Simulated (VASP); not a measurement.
These are PBEsol GGA, VASP's PBE PAW potentials (set 64) (plane waves; VASP) values and carry that method's errors.

Input for VASP

### POSCAR
```
Y(NiP)2
1
   -1.9295000000     1.9295000000     4.6660000000
    1.9295000000    -1.9295000000     4.6660000000
    1.9295000000     1.9295000000    -4.6660000000
P Ni Y
2 2 1
Direct
  0.3750000000   0.3750000000   0.0000000000
  0.6250000000   0.6250000000   0.0000000000
  0.7500000000   0.2500000000   0.5000000000
  0.2500000000   0.7500000000   0.5000000000
  0.0000000000   0.0000000000   0.0000000000
```

INCAR:
```
ALGO = Normal
EDIFF = 1E-6
ENCUT = 300
GGA = PS
ISIF = 2
ISMEAR = 0
ISPIN = 2
LASPH = .True.
LCHARG = .False.
LMAXMIX = 4
LORBIT = 11
LREAL = .False.
LWAVE = .False.
MAGMOM = 2*0.0 2*2.0 0.0
NELM = 100
PREC = Accurate
SIGMA = 0.2
SYSTEM = Y(NiP)2
```

File KPOINTS:
```
Automatic
0
gamma
  7 7 7
0 0 0
```

POTCAR, in this order: P Ni Y_sv (PBE.64 set). Program: vasp_std.

Output of the run:

File OSZICAR:
```
       N       E                     dE             d eps       ncg     rms          rms(c)
DAV:   1     0.204687072237E+03    0.20469E+03   -0.13376E+04  4160   0.115E+03
DAV:   2    -0.227394903358E+02   -0.22743E+03   -0.22189E+03  4184   0.311E+02
DAV:   3    -0.382682191713E+02   -0.15529E+02   -0.15089E+02  5298   0.842E+01
DAV:   4    -0.389829660603E+02   -0.71475E+00   -0.70940E+00  6878   0.165E+01
DAV:   5    -0.389963591009E+02   -0.13393E-01   -0.13379E-01  5632   0.185E+00    0.411E+01
DAV:   6    -0.470021689620E+02   -0.80058E+01   -0.11195E+02  5430   0.141E+02    0.336E+01
DAV:   7    -0.358071501906E+02    0.11195E+02   -0.39218E+01  5282   0.108E+02    0.155E+01
DAV:   8    -0.370534342328E+02   -0.12463E+01   -0.13175E+01  6750   0.288E+01    0.151E+01
DAV:   9    -0.361801281129E+02    0.87331E+00   -0.37789E+00  6036   0.234E+01    0.543E+00
DAV:  10    -0.362504762736E+02   -0.70348E-01   -0.23868E-01  6020   0.446E+00    0.289E+00
DAV:  11    -0.362536678413E+02   -0.31916E-02   -0.27488E-02  6500   0.165E+00    0.105E+00
DAV:  12    -0.362554728230E+02   -0.18050E-02   -0.11324E-02  6226   0.117E+00    0.442E-01
DAV:  13    -0.362555411622E+02   -0.68339E-04   -0.91675E-04  6118   0.218E-01    0.243E-01
DAV:  14    -0.362553810490E+02    0.16011E-03   -0.38195E-04  6446   0.256E-01    0.130E-01
DAV:  15    -0.362552918682E+02    0.89181E-04   -0.26940E-04  6698   0.180E-01    0.443E-02
DAV:  16    -0.362552867095E+02    0.51587E-05   -0.50206E-05  6744   0.639E-02    0.124E-02
DAV:  17    -0.362552874076E+02   -0.69808E-06   -0.27365E-06  4234   0.140E-02
   1 F= -.36255287E+02 E0= -.36239726E+02  d E =-.311231E-01  mag=    -0.0003
```

OUTCAR:
```
------------------------ aborting loop because EDIFF is reached ----------------------------------------
  FORCE on cell =-STRESS in cart. coord.  units (eV):
  Direction    XX          YY          ZZ          XY          YZ          ZX
  --------------------------------------------------------------------------------------
  Total       -1.2146972     -1.2146972     -1.0466113      0.0000000      0.0000000      0.0000000
  in kB      -28.0081444    -28.0081444    -24.1324659      0.0000000      0.0000000      0.0000000
  external PRESSURE =     -26.7162516 kB  Pullay stress =       0.0000000 kB
  volume of cell :       69.49
      direct lattice vectors                 reciprocal lattice vectors
    -1.929500000  1.929500000  4.666000000     0.000000000  0.259134491  0.107158165
     1.929500000 -1.929500000  4.666000000     0.259134491  0.000000000  0.107158165
     1.929500000  1.929500000 -4.666000000     0.259134491  0.259134491  0.000000000
  FREE ENERGIE OF THE ION-ELECTRON SYSTEM (eV)
  ---------------------------------------------------
  free  energy   TOTEN  =       -36.2552874076 eV

  energy  without entropy=      -36.2241642746  energy(sigma->0) =      -36.23972584

 total charge

# of ion       s       p       d       f       tot
--------------------------------------------------
    1        0.994   1.464   0.000   0.000   2.458
    2        0.994   1.464   0.000   0.000   2.458
    3        0.468   0.614   8.502   0.000   9.584
    4        0.468   0.614   8.502   0.000   9.584
    5        2.161   6.369   1.135   0.060   9.726
--------------------------------------------------
tot          5.085  10.526  18.138   0.060  33.810

 magnetization (x)

# of ion       s       p       d       f       tot
--------------------------------------------------
    1        0.000   0.000   0.000   0.000   0.000
    2        0.000   0.000   0.000   0.000   0.000
    3        0.000   0.000  -0.000   0.000  -0.000
    4        0.000   0.000  -0.000   0.000  -0.000
    5        0.000   0.000   0.000   0.000   0.000
--------------------------------------------------
tot          0.000   0.000  -0.000   0.000  -0.000
```
(Selected blocks of OUTCAR.)

OUTCAR:
```
 val. band max:        9.0512391968   @ k =   0.2857   0.0000   0.0000

 cond. band min:       9.1035749243   @ k =  -0.4286  -0.4286   0.4286


 Fermi energy:         9.0981329688

 spin component 1

 k-point     1 :       0.0000    0.0000    0.0000
  band No.  band energies     occupation
      1     -33.2918      1.00000
      2     -13.4088      1.00000
      3     -13.3441      1.00000
      4     -13.3441      1.00000
      5      -5.0458      1.00000
      6      -1.0318      1.00000
      7       1.3296      1.00000
      8       4.3202      1.00000
      9       4.3202      1.00000
     10       5.1931      1.00000
     11       5.1931      1.00000
     12       5.4272      1.00000
     13       5.5163      1.00000
     14       6.7948      1.00000
     15       6.8744      1.00000
     16       7.2462      1.00000
     17       7.2462      1.00000
     18       7.3260      1.00000
     19       7.8331      1.00000
     20       8.0959      1.00000
     21       9.3055      0.07130
     22       9.3055      0.07130
     23      11.5907      0.00000
     24      12.2090      0.00000
     25      12.3825      0.00000
     26      12.7202      0.00000

 k-point     2 :       0.1429    0.0000    0.0000
  band No.  band energies     occupation
      1     -33.2897      1.00000
      2     -13.4062      1.00000
      3     -13.3920      1.00000
      4     -13.3390      1.00000
      5      -4.8384      1.00000
      6      -1.2035      1.00000
      7       1.6036      1.00000
      8       3.9832      1.00000
      9       4.2355      1.00000
     10       4.8815      1.00000
     11       5.1573      1.00000
     12       5.4757      1.00000
     13       5.6275      1.00000
     14       6.7083      1.00000
     15       6.8334      1.00000
     16       7.1425      1.00000
     17       7.2058      1.00000
     18       7.2495      1.00000
     19       7.8028      1.00000
     20       8.2266      1.00000
...
```

At this cut-off the stress carries a Pulay error, which pulls relaxed volumes low.

The structure comes from a measured Ni2YP2 entry of the Crystallography Open Database, whose conditions weren't checked. The cell was not relaxed at this level. The k-mesh is coarse (spacing up to 0.33 per Å, 2π included), so the numbers may not be converged in it. The run is one of a series of settings (KPOINTS 7×7×7 Γ-centred mesh against the base run), some of them coarse on purpose.
